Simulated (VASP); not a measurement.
Level of theory: PBEsol GGA, VASP's PBE PAW potentials (set 64) (plane waves; VASP 6.6.1).

VASP ran on this input.

File POSCAR:
```
CeRh3
1
    3.9924958418     0.0000000000     0.0000000000
   -0.0000000000     3.9924958418     0.0000000000
   -0.0000000000    -0.0000000000     3.9924958418
Ce Rh
1 3
Direct
  0.0000000000   0.0000000000   0.0000000000
  0.5000000000   0.0000000000   0.5000000000
  0.0000000000   0.5000000000   0.5000000000
  0.5000000000   0.5000000000   0.0000000000
```

KPOINTS:
```
K-points
0
Gamma
  9 9 9
```

### INCAR
```
SYSTEM  =  CeRh3
PREC  =  Accurate; ENCUT  =  400; LREAL  =  .FALSE.
LASPH  =  .TRUE.
EDIFF  =  1E-7; NELM  =  100; ALGO  =  Normal
LMAXMIX  =  6
ISMEAR  =  -5
GGA  =  PS
ISIF  =  2
LWAVE  =  .FALSE.; LCHARG  =  .TRUE.; LORBIT  =  11
NEDOS  =  601
LEFG  =  .TRUE.
```

POTCAR, in this order: Ce Rh_pv (PBE.64 set). Program: vasp_std.

The run wrote:

### OSZICAR
```
       N       E                     dE             d eps       ncg     rms          rms(c)
DAV:   1     0.607267525858E+03    0.60727E+03   -0.27426E+04  2620   0.185E+03
DAV:   2     0.317312372813E+02   -0.57554E+03   -0.56131E+03  2402   0.507E+02
DAV:   3    -0.306231138660E+02   -0.62354E+02   -0.58674E+02  3088   0.143E+02
DAV:   4    -0.363514422973E+02   -0.57283E+01   -0.54805E+01  3920   0.354E+01
DAV:   5    -0.366194777774E+02   -0.26804E+00   -0.26445E+00  3716   0.713E+00    0.332E+01
DAV:   6    -0.365391788955E+02    0.80299E-01   -0.70698E+01  3560   0.496E+01    0.146E+01
DAV:   7    -0.334704357209E+02    0.30687E+01   -0.25421E+01  3414   0.264E+01    0.685E+00
DAV:   8    -0.337613196761E+02   -0.29088E+00   -0.10555E+01  3664   0.228E+01    0.762E+00
DAV:   9    -0.333705607066E+02    0.39076E+00   -0.14108E+00  3738   0.775E+00    0.153E+00
DAV:  10    -0.333735330953E+02   -0.29724E-02   -0.19887E-01  4088   0.245E+00    0.795E-01
DAV:  11    -0.333747179734E+02   -0.11849E-02   -0.89749E-03  3618   0.418E-01    0.819E-01
DAV:  12    -0.333724883610E+02    0.22296E-02   -0.25744E-02  3658   0.977E-01    0.966E-02
DAV:  13    -0.333724647013E+02    0.23660E-04   -0.53708E-04  3446   0.134E-01    0.759E-02
DAV:  14    -0.333725360673E+02   -0.71366E-04   -0.31469E-04  3510   0.126E-01    0.792E-02
DAV:  15    -0.333724368297E+02    0.99238E-04   -0.45303E-04  3594   0.130E-01    0.766E-03
DAV:  16    -0.333724424469E+02   -0.56172E-05   -0.18437E-05  3232   0.263E-02    0.144E-02
DAV:  17    -0.333724400045E+02    0.24424E-05   -0.39930E-06  3328   0.147E-02    0.338E-03
DAV:  18    -0.333724401140E+02   -0.10950E-06   -0.14525E-07  2352   0.240E-03    0.226E-03
DAV:  19    -0.333724392668E+02    0.84718E-06   -0.28877E-07  2282   0.420E-03    0.709E-04
DAV:  20    -0.333724393203E+02   -0.53425E-07   -0.20135E-08  1890   0.119E-03
   1 F= -.33372439E+02 E0= -.33372439E+02  d E =0.000000E+00
```

OUTCAR:
```
------------------------ aborting loop because EDIFF is reached ----------------------------------------
  FORCE on cell =-STRESS in cart. coord.  units (eV):
  Direction    XX          YY          ZZ          XY          YZ          ZX
  --------------------------------------------------------------------------------------
  Total        0.0049778      0.0049778      0.0049778      0.0000000     -0.0000000     -0.0000000
  in kB        0.1253185      0.1253185      0.1253185      0.0000000     -0.0000000     -0.0000000
  external PRESSURE =       0.1253185 kB  Pullay stress =       0.0000000 kB
  volume of cell :       63.64
      direct lattice vectors                 reciprocal lattice vectors
     3.992495842  0.000000000  0.000000000     0.250469891  0.000000000  0.000000000
     0.000000000  3.992495842  0.000000000     0.000000000  0.250469891  0.000000000
     0.000000000  0.000000000  3.992495842     0.000000000  0.000000000  0.250469891
  FREE ENERGIE OF THE ION-ELECTRON SYSTEM (eV)
  ---------------------------------------------------
  free  energy   TOTEN  =       -33.3724393203 eV

  energy  without entropy=      -33.3724393203  energy(sigma->0) =      -33.37243932

 total charge

# of ion       s       p       d       f       tot
--------------------------------------------------
    1        2.066   5.646   1.286   1.041  10.039
    2        0.411   6.220   7.218   0.000  13.849
    3        0.411   6.220   7.218   0.000  13.849
    4        0.411   6.220   7.218   0.000  13.849
--------------------------------------------------
tot          3.299  24.306  22.940   1.041  51.587
```
(Selected blocks of OUTCAR.)

For a metal the tetrahedron method with Blöchl corrections gives inexact stress and forces.

The structure comes from a computed database's CeRh3 entry (Pm-3m); how it stands against other phases isn't given here. It was relaxed first. The run is not spin-polarised, so no magnetic state was tried. The electron count is odd and the run is not spin-polarised, which forces a metal.
